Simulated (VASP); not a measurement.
A convergence study with VASP on MnPt₃ (space group Pm-3m): one setting is varied, all else stays as given below, so the limit is that of these other settings. ε∞ is the independent-particle value.

```xyz
4
Lattice="3.9575 0.0000 0.0000 0.0000 3.9575 0.0000 0.0000 0.0000 3.9575" Properties=species:S:1:pos:R:3 pbc="T T T"
Mn     0.0000     0.0000     0.0000
Pt     0.0000     1.9787     1.9787
Pt     1.9787     0.0000     1.9787
Pt     1.9787     1.9787     0.0000
```

Calculation: PBEsol GGA, VASP's PBE PAW potentials (set 64) (plane waves; VASP 6.6.1). The tightest run used: 550 eV cut-off, 7×7×7 Γ-centred mesh, first-order Methfessel-Paxton smearing of 0.10 eV, potentials Mn_pv Pt.

Other spin orders were not tried in this run.

### Question
The settings run are NBANDS = 23; NBANDS = 24; NBANDS = 26; NBANDS = 30; NBANDS = 38; NBANDS = 54; NBANDS = 86; NBANDS = 150. From which on does the moment stay within 0.01 μB of the tightest run?

### Answer
From NBANDS = 26 on: it is off by 0.000 there and by no more than 0.01 in any finer run, while NBANDS = 24 is off by 0.107.
```tsv
setting	moment (μB)	bands	difference judged (μB)
NBANDS = 23	2.999	23	1.278
NBANDS = 24	4.170	24	0.107
NBANDS = 26	4.277	26	0.000
NBANDS = 30	4.277	30	0.000
NBANDS = 38	4.277	38	0.000
NBANDS = 54	4.277	54	0.000
NBANDS = 86	4.277	86	0.000
NBANDS = 150	4.277	150	0.000
```

VASP warned of too few bands at NBANDS = 23; NBANDS = 24.

Left out are rungs that failed or repeat a setting and relaxations that didn't move; long series are thinned to 24 rows.

The structure comes from a computed database's MnPt3 entry (Pm-3m); how it stands against other phases isn't given here. The cell was not relaxed at this level.
